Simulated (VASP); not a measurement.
# GaGeO3 (R-3c) in VASP: notebook, part 2 of 2

VASP 6.6.1.

### 3 Single point, PBE

The input, INCAR:

```
SYSTEM = GaGeO3
PREC = Accurate ; ENCUT = 520
EDIFF = 1E-6 ; ISMEAR = 0
SIGMA = 0.0885 ; LREAL = .False.
LASPH = .True. ; NELM = 100
ALGO = Fast ; ISIF = 2
LWAVE = .False. ; LCHARG = .False.
GGA = PE ; NBANDS = 56
NELECT = 89.0
```

The input, KPOINTS:

```
Automatic mesh
0
Gamma
  4 4 4
  0 0 0
```

The input, POSCAR:

```
GaGeO3
1.0
    2.4826130000      4.3000060000      0.0000000000
   -2.4826130000      4.3000060000      0.0000000000
    0.0000000000     -2.8666700000      5.1387510000
Ga Ge O
2 2 6
Direct
    0.0000000000      0.0000000000      0.0000000000
    0.5000000000      0.5000000000      0.5000000000
    0.2500000000      0.2500000000      0.7500000000
    0.7500000000      0.7500000000      0.2500000000
    0.5520100000      0.2500000000      0.7500000000
    0.9479900000      0.5520100000      0.7500000000
    0.2500000000      0.9479900000      0.7500000000
    0.4479900000      0.7500000000      0.2500000000
    0.0520100000      0.4479900000      0.2500000000
    0.7500000000      0.0520100000      0.2500000000
```

Potentials or basis: VASP PAW PBE potentials, release 64 (Ga_d, Ge_d, O).

Command:

```sh
$ cat potpaw_PBE.64/Ga_d/POTCAR potpaw_PBE.64/Ge_d/POTCAR potpaw_PBE.64/O/POTCAR > POTCAR
$ mpirun -np 1 vasp_std > vasp.out
```

OUTCAR:

```text
SYSTEM = GaGeO3
   PREC = Accurate
   ENCUT = 520
   EDIFF = 1E-6
   ISMEAR = 0
   LREAL = .False.
   LASPH = .True.
   NELM = 100
   ISIF = 2
   GGA = PE
   NELECT = 89.0

 ion  position               nearest neighbor table
   1  0.000  0.000  0.000-   7 2.16  10 2.16   9 2.16   6 2.16   5 2.16   8 2.16
   2  0.500  0.500  0.500-   5 2.16   8 2.16   6 2.16   9 2.16   7 2.16  10 2.16
   3  0.250  0.250  0.750-   5 1.50   7 1.50   6 1.50
   4  0.750  0.750  0.250-   8 1.50  10 1.50   9 1.50
   5  0.552  0.250  0.750-   3 1.50   2 2.16   1 2.16
   6  0.948  0.552  0.750-   3 1.50   2 2.16   1 2.16
   7  0.250  0.948  0.750-   3 1.50   1 2.16   2 2.16
   8  0.448  0.750  0.250-   4 1.50   2 2.16   1 2.16
   9  0.052  0.448  0.250-   4 1.50   2 2.16   1 2.16
  10  0.750  0.052  0.250-   4 1.50   1 2.16   2 2.16

  LATTYP: Found a trigonal (rhomboedric) cell.
 ALAT       =     5.8842655648
 COS(alpha) =     0.6439889184

  Lattice vectors:

 A1 = (   2.4826130000,   1.4333360000,   5.1387510000)
 A2 = (  -2.4826130000,   1.4333360000,   5.1387510000)
 A3 = (   0.0000000000,  -2.8666700000,   5.1387510000)

Analysis of symmetry for initial positions (statically):
=====================================================================
 Subroutine PRICEL returns:
 Original cell was already a primitive cell.

 Routine SETGRP: Setting up the symmetry group for a
 trigonal (rhombohedral) supercell.

 Subroutine GETGRP returns: Found 12 space group operations
 (whereof  6 operations were pure point group operations)
 out of a pool of 12 trial point group operations.

The static configuration has the point symmetry S_6 .
 The point group associated with its full space group is D_3d.

Analysis of symmetry for dynamics (positions and initial velocities):
=====================================================================
 Subroutine PRICEL returns:
 Original cell was already a primitive cell.

 Routine SETGRP: Setting up the symmetry group for a
 trigonal (rhombohedral) supercell.

 Subroutine GETGRP returns: Found 12 space group operations
 (whereof  6 operations were pure point group operations)
 out of a pool of 12 trial point group operations.

The dynamic configuration has the point symmetry S_6 .
 The point group associated with its full space group is D_3d.

 Subroutine INISYM returns: Found 12 space group operations
 (whereof  6 operations are pure point group operations),
 and found     1 'primitive' translations

----------------------------------------------------------------------------------------

                                     Primitive cell

  volume of cell :     109.7149

  direct lattice vectors                    reciprocal lattice vectors
     2.482613000  4.300006000  0.000000000     0.201400702  0.116278908  0.064866590
    -2.482613000  4.300006000  0.000000000    -0.201400702  0.116278908  0.064866590
     0.000000000 -2.866670000  5.138751000     0.000000000  0.000000000  0.194599816

  length of vectors
     4.965220932  4.965220932  5.884263652     0.241434673  0.241434673  0.194599816

  position of ions in fractional coordinates (direct lattice)
     0.000000000  0.000000000  0.000000000
     0.500000000  0.500000000  0.500000000
     0.250000000  0.250000000  0.750000000
     0.750000000  0.750000000  0.250000000
     0.552010000  0.250000000  0.750000000
[... 62 lines left out ...]
   total plane-waves  NPLWV =  76800
   dimension x,y,z NGX =    40 NGY =   40 NGZ =   48
   dimension x,y,z NGXF=    80 NGYF=   80 NGZF=   96
   ions per type =               2   2   6
   NGX,Y,Z   is equivalent  to a cutoff of  13.39, 13.39, 13.56 a.u.
   NGXF,Y,Z  is equivalent  to a cutoff of  26.79, 26.79, 27.12 a.u.
 SYSTEM =  GaGeO3
   PREC   = accura    normal or accurate (medium, high low for compatibility)
   ISTART =      0    job   : 0-new  1-cont  2-samecut
   ICHARG =      2    charge: 1-file 2-atom 10-const
   ISPIN  =      1    spin polarized calculation?
   LNONCOLLINEAR =      F non collinear calculations
   LSORBIT =      F    spin-orbit coupling
   LASPH  =      T    aspherical Exc in radial PAW
   ENCUT  =  520.0 eV  38.22 Ry    6.18 a.u.   9.23  9.23 10.94*2*pi/ulx,y,z
   NELM   =    100;   NELMIN=  2; NELMDL= -5     # of ELM steps
   EDIFF  = 0.1E-05   stopping-criterion for ELM
   LREAL  =      F    real-space projection
   EDIFFG = 0.1E-04   stopping-criterion for IOM
   NSW    =      0    number of steps for IOM
   IBRION =     -1    ionic relax: 0-MD 1-quasi-New 2-CG
   NFREE  =      0    steps in history (QN), initial steepest desc. (CG)
   ISIF   =      2    stress and relaxation
   ISYM   =      2    0-nonsym 1-usesym 2-fastsym
   POTIM  = 0.5000    time-step for ionic-motion
   TEBEG  =    0.0;   TEEND  =   0.0 temperature during run
   PSTRESS=    0.0 pullay stress
   NELECT =      89.0000    total number of electrons
   NUPDOWN=      -1.0000    fix difference up-down
   EMIN   =  10.00;   EMAX   =-10.00  energy-range for DOS
   EFERMI =   0.00;   METHOD = LEGACY
   ISMEAR =     0;   SIGMA  =   0.09  broadening in eV -4-tet -1-fermi 0-gaus
   EFERMI_NEDOS =   21; number of points for ismear=-14 and -15
   IALGO  =     68    algorithm
   IMIX   =      4    mixing-type and parameters
     AMIX     =   0.40;   BMIX     =  1.00
     AMIX_MAG =   1.60;   BMIX_MAG =  1.00
  volume/ion in A,a.u.               =      10.97        74.04
  Fermi-wavevector in a.u.,A,eV,Ry     =   1.526803  2.885239 31.716905  2.331127
  Thomas-Fermi vector in A             =   2.634786
   LORBIT       =      0    0 simple, 1 ext, 2 COOP (PROOUT), +10 PAW based schemes
   GGA     = PE    functional components
   LHFCALC =     F    Hartree Fock is set to
   AEXX    =    0.0000 exact exchange contribution
   IVDW    =     0    specifies the selected vdW correction
   LEPSILON=     F    determine dielectric tensor
   LRPA    =     F    only Hartree local field effects (RPA)
 non-spin polarized calculation
 RMM-DIIS sequential band-by-band and
 Gauss-broadening in eV      SIGMA  =   0.09
  energy-cutoff  :      520.00
  volume of cell :      109.71
 maximum number of plane-waves:      2982
 NGX is ok and might be reduce to    40
   NGX = 19   NGY = 19   NGZ = 21

 number of electron      89.0000003 magnetization

 Free energy of the ion-electron system (eV)
  ---------------------------------------------------
  ext. energy  EPLUGINS =         0.00000000
  ---------------------------------------------------
  free energy    TOTEN  =       -55.43532904 eV

  energy without entropy =      -55.43051041  energy(sigma->0) =      -55.43291973

 E-fermi :   7.4330     XC(G=0): -11.2413

 val. band max:        7.4330012249   @ k =  -0.2500   0.2500   0.0000
 cond. band min:       7.6345597077   @ k =   0.5000   0.2500  -0.0000
 fundamental gap:      0.2015584828
 Fermi energy:         7.4330482670

 k-point     1 :       0.0000    0.0000    0.0000
  band No.  band energies     occupation
      1     -19.8407      2.00000
      2     -19.8041      2.00000
      3     -19.7413      2.00000
      4     -19.7413      2.00000
      5     -19.7375      2.00000
      6     -19.7375      2.00000
[... 756 lines left out ...]
     55      15.0381      0.00000
     56      15.0484      0.00000

------------------------ aborting loop because EDIFF is reached ----------------------------------------

  FORCE on cell =-STRESS in cart. coord.  units (eV):
  Direction    XX          YY          ZZ          XY          YZ          ZX
  --------------------------------------------------------------------------------------
  -------------------------------------------------------------------------------------
  Total       50.4580056     50.4578682    -12.5226509      0.0000000     -0.0000016      0.0000000
  in kB      736.8430743    736.8410689   -182.8694671      0.0000000     -0.0000237      0.0000000
  external PRESSURE =     430.2715587 kB  Pullay stress =       0.0000000 kB

 VOLUME and BASIS-vectors are now :
 -----------------------------------------------------------------------------
  energy-cutoff  :      520.00
  volume of cell :      109.71
      direct lattice vectors                 reciprocal lattice vectors
     2.482613000  4.300006000  0.000000000     0.201400702  0.116278908  0.064866590
    -2.482613000  4.300006000  0.000000000    -0.201400702  0.116278908  0.064866590
     0.000000000 -2.866670000  5.138751000     0.000000000  0.000000000  0.194599816

 POSITION                                       TOTAL-FORCE (eV/Angst)
 -----------------------------------------------------------------------------------
      0.00000      0.00000      0.00000        -0.000000      0.000000      0.000000
      0.00000      2.86667      2.56938        -0.000000      0.000000      0.000000
      0.00000      0.00000      3.85406         0.000000      0.000000     -0.000000
      0.00000      5.73334      1.28469         0.000000      0.000000      0.000000
      0.74977      1.29865      3.85406         6.746249     11.684831      0.000000
      0.98307      4.30001      3.85406       -13.492499      0.000000      0.000000
     -1.73284      3.00136      3.85406         6.746249    -11.684831      0.000000
     -0.74977      4.43470      1.28469        -6.746249    -11.684831      0.000000
     -0.98307      1.43334      1.28469        13.492499      0.000000     -0.000000
      1.73284      2.73198      1.28469        -6.746249     11.684831     -0.000000
 -----------------------------------------------------------------------------------
    total drift:                                0.000000     -0.000000      0.000000

  FREE ENERGIE OF THE ION-ELECTRON SYSTEM (eV)
  ---------------------------------------------------
  free  energy   TOTEN  =       -55.4353290426 eV

  energy  without entropy=      -55.4305104150  energy(sigma->0) =      -55.43291973
```

Run time: 4.1 min. Hardware: 1 thread of AMD EPYC 7R13 (Zen 3), shared host; peak memory 0.26 GiB.

Results:

```yaml
Free_energy: -55.4353 eV
Largest_force: 13.492 eV/Å
Band_gap_on_the_k_mesh: none (metal or under the smearing width)
```

Forces in eV/Å, atoms in the order of the input:
```
Ga    0.000   0.000   0.000
Ga    0.000   0.000   0.000
Ge    0.000   0.000   0.000
Ge    0.000   0.000   0.000
O     6.746  11.685   0.000
O   -13.492   0.000   0.000
O     6.746 -11.685   0.000
O    -6.746 -11.685   0.000
O    13.492   0.000   0.000
O    -6.746  11.685   0.000
```

Levels at points of the mesh, in eV from the Fermi level:
```
           k point  band 41  band 42  band 43  band 44  band 45  band 46  band 47  band 48  band 49  band 50
(0.00, 0.00, 0.00)    -4.71    -4.71    -4.30    -4.30    -2.36     1.51     2.33     3.59     3.87     4.60
(0.50, 0.00, 0.00)    -5.16    -5.16    -4.59    -4.59     0.22     0.22     2.68     2.68     3.64     3.64
(0.50, 0.50, 0.00)    -5.13    -5.08    -4.77    -4.67     0.43     0.82     2.15     2.99     3.48     4.02
(0.00, 0.00, 0.50)    -4.60    -4.60    -4.60    -4.60    -0.50    -0.50     2.76     2.76     4.60     4.61
```

Caveat: the k mesh is coarse (spacing up to 0.38 Å⁻¹), so the values aren't converged; the cell carries a net charge on a neutralising background, which shifts energy and pressure; the cell is charged against a uniform background, so pressure and absolute levels hang on convention; the pressure on the cell as given is tens of GPa; an odd number of electrons without spin polarisation forces a metal; a magnetic or distorted state may lie lower.
